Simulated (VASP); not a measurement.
# TiCo: fixed spin moments

Aim: the energy of TiCo as a function of its total moment. The start is a computed cell from the Materials Project.

Method: LDA, DFT+U (Co d 4 eV), spin-polarised from a ferromagnetic start (one magnetic atom a cell); plane waves and PAW (Co, Ti_sv), in the first sound run; inputs show where later runs differ, in VASP 6.6.1.

## Step 1: The structure

It takes space group Pm-3m (No. 221, cubic). Conventional cell: a = 2.986 Å, b = 2.986 Å, c = 2.986 Å, α = 90.00°, β = 90.00°, γ = 90.00°. Nearest to Co lie 8 Ti at 2.59 Å. Ti has 8 Co at 2.59 Å nearest. Farther neighbours are not listed.

## Step 2: Free moment

The unconstrained run shows the moment that this start leads to, and gives an energy to count from.

INCAR reads:

```
SYSTEM = TiCo
PREC = Accurate
ENCUT = 350
EDIFF = 1E-06
NELM = 150
ISMEAR = 1
SIGMA = 0.05
LREAL = .FALSE.
ALGO = Normal
GGA = CA
NBANDS = 19
ISPIN = 2
MAGMOM = 2 0
LDAU = .TRUE.
LDAUTYPE = 2
LDAUL = 2 -1
LDAUU = 4 0
LDAUJ = 0 0
LDAUPRINT = 1
LASPH = .TRUE.
LMAXMIX = 4
LORBIT = 11
LWAVE = .FALSE.
LCHARG = .FALSE.
AMIX = 0.2
BMIX = 1E-04
AMIX_MAG = 0.8
BMIX_MAG = 1E-04
NEDOS = 1500
```

POSCAR reads:

```
TiCo
1.0
    2.9861109900      0.0000000000      0.0000000000
    0.0000000000      2.9861109900      0.0000000000
    0.0000000000      0.0000000000      2.9861109900
Co Ti
1 1
Direct
    0.5000000000      0.5000000000      0.5000000000
    0.0000000000      0.0000000000      0.0000000000
```

KPOINTS reads:

```
Automatic mesh
0
Gamma
8 8 8
0 0 0
```

The projector-augmented-wave data sets are Co and Ti_sv (LDA family, release 64).

Command:

```sh
> mpirun -np 1 vasp_std
```

Output:

```text
[banner, memory and clock lines left out]
running    1 mpi-ranks, on    1 nodes
 distrk:  each k-point on    1 cores,    1 groups
 distr:  one band on    1 cores,    1 groups

 POSCAR found type information on POSCAR CoTi
 POSCAR found :  2 types and       2 ions
 LDA part: xc-table for (Slater(with rela. corr.)+CA(PZ))
 , standard interpolation
 POSCAR, INCAR and KPOINTS ok, starting setup
 FFT: planning ... GRIDC
 FFT: planning ... GRID_SOFT
 FFT: planning ... GRID
 WAVECAR not read
 entering main loop
       N       E                     dE             d eps       ncg     rms          rms(c)
DAV:   1     0.135871128620E+03    0.13587E+03   -0.78206E+03  2740   0.107E+03
DAV:   2    -0.873493313582E+01   -0.14461E+03   -0.13939E+03  2683   0.286E+02
DAV:   3    -0.158526610735E+02   -0.71177E+01   -0.70337E+01  3073   0.746E+01
DAV:   4    -0.160650308126E+02   -0.21237E+00   -0.21183E+00  3310   0.113E+01
DAV:   5    -0.160709464325E+02   -0.59156E-02   -0.59153E-02  3119   0.169E+00    0.125E+01
DAV:   6    -0.146457432142E+02    0.14252E+01   -0.20403E+00  3029   0.177E+01    0.701E+00
DAV:   7    -0.142408063635E+02    0.40494E+00   -0.23665E+00  2980   0.203E+01    0.333E+00
DAV:   8    -0.142224510924E+02    0.18355E-01   -0.54868E-01  3867   0.692E+00    0.285E+00
DAV:   9    -0.142519871642E+02   -0.29536E-01   -0.25905E-01  3279   0.581E+00    0.174E+00
DAV:  10    -0.142707707188E+02   -0.18784E-01   -0.21727E-01  3200   0.308E+00    0.814E-01
DAV:  11    -0.142725983743E+02   -0.18277E-02   -0.11963E-02  3263   0.124E+00    0.346E-01
DAV:  12    -0.142756731969E+02   -0.30748E-02   -0.42410E-03  3451   0.583E-01    0.133E-01
DAV:  13    -0.142763273624E+02   -0.65417E-03   -0.10686E-03  3524   0.234E-01    0.798E-02
DAV:  14    -0.142764370918E+02   -0.10973E-03   -0.48349E-04  3264   0.158E-01    0.351E-02
DAV:  15    -0.142764629915E+02   -0.25900E-04   -0.46491E-05  3437   0.370E-02    0.201E-02
DAV:  16    -0.142764708067E+02   -0.78152E-05   -0.58673E-05  3358   0.447E-02    0.630E-03
DAV:  17    -0.142764712951E+02   -0.48833E-06   -0.96758E-07  2094   0.960E-03
   1 F= -.14276471E+02 E0= -.14276527E+02  d E =0.167087E-03  mag=     1.0275
```

Wall time 8.8 s (1 MPI rank of Intel Xeon 6975P-C (Granite Rapids), shared host); peak memory 0.12 GiB.

Lines that name or quote the potential files are left out of all logs, and their timing lines are given in words.

OUTCAR, selected parts (step 2):

```text
ion  position               nearest neighbor table
   1  0.500  0.500  0.500-   2 2.59   2 2.59   2 2.59   2 2.59   2 2.59   2 2.59   2 2.59   2 2.59

  LATTYP: Found a simple cubic cell.
 ALAT       =     2.9861109900

 Subroutine GETGRP returns: Found 48 space group operations
 (whereof 48 operations were pure point group operations)

The static configuration has the point symmetry O_h .

 Found     35 irreducible k-points:

   k-points           NKPTS =     35   k-points in BZ     NKDIM =     35   number of bands    NBANDS=     19

   dimension x,y,z NGX =    18 NGY =   18 NGZ =   18
   dimension x,y,z NGXF=    36 NGYF=   36 NGZF=   36

   ENCUT  =  350.0 eV  25.72 Ry    5.07 a.u.   4.56  4.56  4.56*2*pi/ulx,y,z

   NELECT =      21.0000    total number of electrons

 k-points in reciprocal lattice and weights: Automatic mesh
   0.00000000  0.00000000  0.00000000       0.002
   0.12500000  0.00000000  0.00000000       0.012
   0.25000000  0.00000000  0.00000000       0.012
   0.37500000  0.00000000  0.00000000       0.012
   0.50000000  0.00000000  0.00000000       0.006
   0.12500000  0.12500000  0.00000000       0.023
   0.25000000  0.12500000  0.00000000       0.047
   0.37500000  0.12500000  0.00000000       0.047
   0.50000000  0.12500000  0.00000000       0.023
[...]
0.50000000  0.50000000  0.37500000       0.012
   0.50000000  0.50000000  0.50000000       0.002

atom =   1  type =  1  l = 2

 onsite density matrix

spin component  1

  0.8765  0.0000  0.0000 -0.0000  0.0000
  0.0000  0.8765 -0.0000 -0.0000  0.0000
  0.0000 -0.0000  0.9068 -0.0000  0.0000
 -0.0000 -0.0000 -0.0000  0.8765 -0.0000
  0.0000  0.0000  0.0000 -0.0000  0.9068

spin component  2

  0.8148  0.0000 -0.0000 -0.0000 -0.0000
  0.0000  0.8148 -0.0000 -0.0000 -0.0000
 -0.0000 -0.0000  0.2489 -0.0000  0.0000
 -0.0000 -0.0000 -0.0000  0.8148  0.0000
 -0.0000 -0.0000  0.0000  0.0000  0.2489

 occupancies and eigenvectors

  o =  0.2489  v =  0.0000  0.0000  0.0000  0.0000  0.0000  0.0000  0.0000  0.0756 -0.0000 -0.9971      0.0000  0.0000  0.0000  0.0000  0.0000  0.0000  0.0000  0.0000  0.0000  0.0000
  o =  0.2489  v =  0.0000  0.0000  0.0000  0.0000  0.0000  0.0000 -0.0000 -0.9971 -0.0000 -0.0756      0.0000  0.0000  0.0000  0.0000  0.0000  0.0000  0.0000  0.0000  0.0000  0.0000
  o =  0.8148  v =  0.0000  0.0000  0.0000  0.0000  0.0000  0.0000  0.6947  0.0000 -0.7193  0.0000      0.0000  0.0000  0.0000  0.0000  0.0000  0.0000  0.0000  0.0000  0.0000  0.0000
  o =  0.8148  v =  0.0000  0.0000  0.0000  0.0000  0.0000  1.0000  0.0000  0.0000  0.0000  0.0000      0.0000  0.0000  0.0000  0.0000  0.0000  0.0000  0.0000  0.0000  0.0000  0.0000
  o =  0.8148  v =  0.0000  0.0000  0.0000  0.0000  0.0000  0.0000  0.7193 -0.0000  0.6947 -0.0000      0.0000  0.0000  0.0000  0.0000  0.0000  0.0000  0.0000  0.0000  0.0000  0.0000
  o =  0.8765  v =  1.0000  0.0000  0.0000  0.0000  0.0000  0.0000  0.0000  0.0000  0.0000  0.0000      0.0000  0.0000  0.0000  0.0000  0.0000  0.0000  0.0000  0.0000  0.0000  0.0000
  o =  0.8765  v =  0.0000 -0.4732 -0.0000  0.8809 -0.0000  0.0000  0.0000  0.0000  0.0000  0.0000      0.0000  0.0000  0.0000  0.0000  0.0000  0.0000  0.0000  0.0000  0.0000  0.0000
  o =  0.8765  v =  0.0000 -0.8809 -0.0000 -0.4732 -0.0000  0.0000  0.0000  0.0000  0.0000  0.0000      0.0000  0.0000  0.0000  0.0000  0.0000  0.0000  0.0000  0.0000  0.0000  0.0000
  o =  0.9068  v =  0.0000  0.0000 -0.8521 -0.0000  0.5234  0.0000  0.0000  0.0000  0.0000  0.0000      0.0000  0.0000  0.0000  0.0000  0.0000  0.0000  0.0000  0.0000  0.0000  0.0000
  o =  0.9068  v =  0.0000  0.0000 -0.5234 -0.0000 -0.8521  0.0000  0.0000  0.0000  0.0000  0.0000      0.0000  0.0000  0.0000  0.0000  0.0000  0.0000  0.0000  0.0000  0.0000  0.0000

 average (electrostatic) potential at core
       1 -78.3812       2 -71.4360

 E-fermi :   9.4652

 spin component 1
 k-point     1 :       0.0000    0.0000    0.0000
  band No.  band energies     occupation
    ...
      6       4.3802      1.00000
      7       4.3802      1.00000
      8       6.5551      1.00000
      9       6.5551      1.00000
     10       6.5551      1.00000
     11       9.7449     -0.00000
     12       9.7449     -0.00000
     13      12.2831      0.00000
     14      12.2831      0.00000
     15      12.2831      0.00000
    ...

 k-point     2 :       0.1250    0.0000    0.0000
  band No.  band energies     occupation
    ...
      6       4.4712      1.00000
      7       4.5147      1.00000
      8       6.5285      1.00000
      9       6.5285      1.00000
     10       6.5909      1.00000
     11       9.6537     -0.00000
     12       9.7902     -0.00000
     13      11.9192      0.00000
     14      11.9192      0.00000
     15      12.2391      0.00000
    ...

 k-point     3 :       0.2500    0.0000    0.0000
  band No.  band energies     occupation
    ...
      7       4.8646      1.00000
      8       6.4679      1.00000
      9       6.4679      1.00000
     10       6.6793      1.00000
     11       9.4139      1.02758
     12       9.7307     -0.00000
     13      11.2001      0.00000
     14      11.2001      0.00000
     15      12.1299      0.00000
     16      15.1394      0.00000
    ...

 k-point     4 :       0.3750    0.0000    0.0000
  band No.  band energies     occupation
    ...
      8       6.4136      1.00000
      9       6.4136      1.00000
     10       6.7719      1.00000
     11       9.0134      1.00000
     12       9.1375      1.00000
     13      10.6126      0.00000
     14      10.6126      0.00000
     15      12.0167      0.00000
     16      13.8804      0.00000
     17      23.0622      0.00000
    ...

 k-point     5 :       0.5000    0.0000    0.0000
  band No.  band energies     occupation
    ...
      8       6.3928      1.00000
      9       6.3928      1.00000
     10       6.8116      1.00000
     11       8.1497      1.00000
     12       9.0089      1.00000
     13      10.3936     -0.00000
     14      10.3936     -0.00000
     15      11.9685      0.00000
     16      13.6200      0.00000
     17      22.9960      0.00000
    ...

 k-point     6 :       0.1250    0.1250    0.0000
  band No.  band energies     occupation
    ...
      6       4.5696      1.00000
      7       4.6317      1.00000
      8       6.4557      1.00000
      9       6.4915      1.00000
     10       6.6421      1.00000
     11       9.6663     -0.00000
     12       9.7901     -0.00000
     13      11.5440      0.00000
     14      11.6700      0.00000
     15      12.2026      0.00000
    ...

  Total       -1.5551314     -1.5551314     -1.5551314     -0.0000000      0.0000000      0.0000000
  in kB      -93.5750001    -93.5750001    -93.5750001     -0.0000000      0.0000000      0.0000000
  external PRESSURE =     -93.5750001 kB  Pullay stress =       0.0000000 kB

  energy-cutoff  :      350.00
  volume of cell :       26.63
      direct lattice vectors                 reciprocal lattice vectors
     2.986110990  0.000000000  0.000000000     0.334883735  0.000000000  0.000000000
     0.000000000  2.986110990  0.000000000     0.000000000  0.334883735  0.000000000
     0.000000000  0.000000000  2.986110990     0.000000000  0.000000000  0.334883735

 POSITION                                       TOTAL-FORCE (eV/Angst)
 -----------------------------------------------------------------------------------
      1.49306      1.49306      1.49306         0.000000      0.000000      0.000000
      0.00000      0.00000      0.00000         0.000000      0.000000      0.000000
 -----------------------------------------------------------------------------------
    total drift:                                0.000000     -0.000000      0.000000

  FREE ENERGIE OF THE ION-ELECTRON SYSTEM (eV)
  ---------------------------------------------------
  free  energy   TOTEN  =       -14.2764712951 eV

  energy  without entropy=      -14.2766383818  energy(sigma->0) =      -14.27652699

 total charge
# of ion       s       p       d       tot
------------------------------------------
    1        0.539   0.470   7.357   8.366
    2        2.242   6.175   1.878  10.295
--------------------------------------------------
tot          2.781   6.645   9.235  18.661

 magnetization (x)
# of ion       s       p       d       tot
------------------------------------------
    1        0.026  -0.034   1.502   1.494
    2       -0.006  -0.032  -0.272  -0.310
--------------------------------------------------
tot          0.020  -0.066   1.230   1.184

[... 6 further parts left out ...]
```

The cell holds one magnetic atom, so no antiferromagnetic order fits into it. The k-mesh is coarse for a metal. A U on the itinerant d states of such a compound is hard to justify; it moves the bands at the Fermi level and favours large moments.

Numbers from this step:

- electronic cycles: 17
- electrons: 21
- free energy (TOTEN): -14.28 eV
- energy at zero smearing: -14.28 eV
- Fermi energy: 9.465 eV
- moment of the cell, from the last line of the log: 1.028 μB
- labelled metallic, from the levels on this mesh: yes
- DOS at the Fermi level: 1.260 states/eV/cell

Spin moment in the PAW sphere by atom:

```csv
atom,spin moment in the PAW sphere (μB)
Co1,1.49
Ti2,-0.31
```

The density of states has structure finer than the step of the table below, so its rows give means over 1 eV, whole bins alone (the curve runs from -11.9 to 7.91 eV). Peaks (eV: height): total up -4.1: 3.21, -3.4: 3.65, -3.2: 3.77, 2.5: 2.93; total down -2.4: 3.69, -1.5: 3.54, 1.7: 5.41, 2.4: 3.73; Co s up -5.0: 0.149, -4.7: 0.174, -2.7: 0.127, -1.6: 0.191; Co s down -5.0: 0.116, -4.1: 0.172, -3.5: 0.226, -3.0: 0.116; Co p up -1.4: 0.168, -0.4: 0.245, 0.3: 0.169, 6.1: 0.128.

Means over bins of 0.109 eV. Table of density of states by energy, zero at the Fermi level; means over each step; 7 of 14 lines; values in states/eV/cell:

```csv
energy (eV),total up,total down,Co s up,Co s down,Co p up,Co p down,Co d up
-8,0,4.9e-5,0,0,0,0,0
-7,0.0448,0.0481,0.0139,0.0148,6.0e-4,7.0e-4,1.2e-4
-6,0.121,0.116,0.0349,0.0327,0.00412,0.00441,0.00382
-5,0.895,0.170,0.0858,0.0410,0.0118,0.0103,0.497
-4,2.18,0.516,0.0241,0.0681,0.0359,0.0212,1.65
-3,2.32,1.49,0.0347,0.0835,0.0226,0.0256,1.96
-2,0.449,2.36,0.0584,0.0115,0.0296,0.0549,0.141
-1,0.400,1.09,0.0187,0.00410,0.0506,0.108,0.0727
0,1.44,0.380,0.0160,0.00151,0.106,0.0372,0.218
1,0.987,1.25,0.00193,0.00378,0.0554,0.0301,0.0733
2,1.26,2.78,0.00103,0.0162,0.0263,0.0346,0.109
3,0.749,0.634,0.00125,0.00221,0.0140,0.0120,0.0688
4,0.319,0.349,0.00144,0.00316,0.0209,0.0257,0.0143
5,0.424,0.394,0.00606,0.00665,0.0445,0.0430,0.0289
6,0.262,0.232,0.00713,0.00646,0.0392,0.0337,0.0207
7,0.0935,0.116,0.00758,0.00344,0.0147,0.0208,0.00822
```

(Continued in part 2 of 3.)

[Lines on the potential files, build, host, timing and source positions are cut from VASP's logs without a mark.]

[Logs are printed without paths, hosts, clocks, repeated set-up lines and the standing remarks that a program may print on its own settings, such as how far it seeks lower states.]

[Hosts, paths, dates, database ids (printed as entryN), source tags and the programs' standing remarks are cut or masked in the printed files.]

[In band tables of VASP the shares of atoms and orbitals are scaled to a sum of 1 inside the atoms' spheres.]

[Runs that stopped without an error message from VASP are left out.]
